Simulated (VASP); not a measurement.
OSZICAR of a VASP run on Mg2Sn (antifluorite):

OSZICAR:
```
       N       E                     dE             d eps       ncg     rms          rms(c)
DAV:   1     0.840903414795E+02    0.84090E+02   -0.80815E+03   754   0.132E+03
DAV:   2    -0.104682707676E+01   -0.85137E+02   -0.83465E+02   769   0.304E+02
DAV:   3    -0.754881115043E+01   -0.65020E+01   -0.63849E+01   934   0.823E+01
DAV:   4    -0.771962633957E+01   -0.17082E+00   -0.17076E+00   928   0.144E+01
DAV:   5    -0.772608129403E+01   -0.64550E-02   -0.64471E-02  1073   0.257E+00    0.318E+00
DAV:   6    -0.748889869945E+01    0.23718E+00   -0.27322E-01   919   0.227E+00    0.179E+00
DAV:   7    -0.742695391610E+01    0.61945E-01   -0.21833E-01   899   0.312E+00    0.474E-01
DAV:   8    -0.742840042236E+01   -0.14465E-02   -0.15532E-02   889   0.170E+00    0.163E-01
DAV:   9    -0.742860293887E+01   -0.20252E-03   -0.13349E-03   919   0.508E-01    0.340E-02
DAV:  10    -0.742860252512E+01    0.41375E-06   -0.11094E-04   861   0.762E-02    0.151E-02
DAV:  11    -0.742861759345E+01   -0.15068E-04   -0.47447E-05   837   0.617E-02    0.977E-03
DAV:  12    -0.742861767488E+01   -0.81435E-07   -0.94540E-07   949   0.113E-02
   1 F= -.69356546E+01 E0= -.69358412E+01  d E =-.693565E+01
       N       E                     dE             d eps       ncg     rms          rms(c)
DAV:   1    -0.751784297619E+01   -0.89225E-01   -0.19051E+00   939   0.225E+01    0.160E+00
DAV:   2    -0.743974858495E+01    0.78094E-01   -0.15130E-01   909   0.653E+00    0.701E-01
DAV:   3    -0.742455947495E+01    0.15189E-01   -0.38120E-02   959   0.313E+00    0.142E-01
DAV:   4    -0.742350128613E+01    0.10582E-02   -0.17133E-03   834   0.383E-01    0.378E-02
DAV:   5    -0.742341966212E+01    0.81624E-04   -0.89857E-05  1092   0.717E-02    0.149E-02
DAV:   6    -0.742339466517E+01    0.24997E-04   -0.31708E-05   835   0.869E-02    0.471E-03
DAV:   7    -0.742339597680E+01   -0.13116E-05   -0.15912E-06  1143   0.115E-02    0.287E-03
DAV:   8    -0.742339515711E+01    0.81969E-06   -0.18214E-07   777   0.304E-03    0.757E-04
DAV:   9    -0.742339506946E+01    0.87646E-07   -0.14439E-08   462   0.151E-03
   2 F= -.69420581E+01 E0= -.69422872E+01  d E =-.640351E-02
```

### Question
Which electronic solver shows in the log?

### Answer
It is blocked Davidson (ALGO = Normal, or the opening steps of other solvers). The INCAR had ALGO = Normal.

### Question
Can the final energy be trusted as converged?

### Answer
The calculation finished and met its thresholds. It stopped with EDIFF = 1E-7, NELM = 100, NSW = 40 and EDIFFG = -0.01 after 2 ionic steps (PBE GGA, plane waves, VASP's PBE PAW potentials (set 64)). Energy and stress use the plane-wave basis of the starting cell.

The compound is Mg2Sn in the antifluorite structure. This run relaxes it under an external pressure of 1 GPa. Symmetry was kept, so distortions that lower it aren't found.
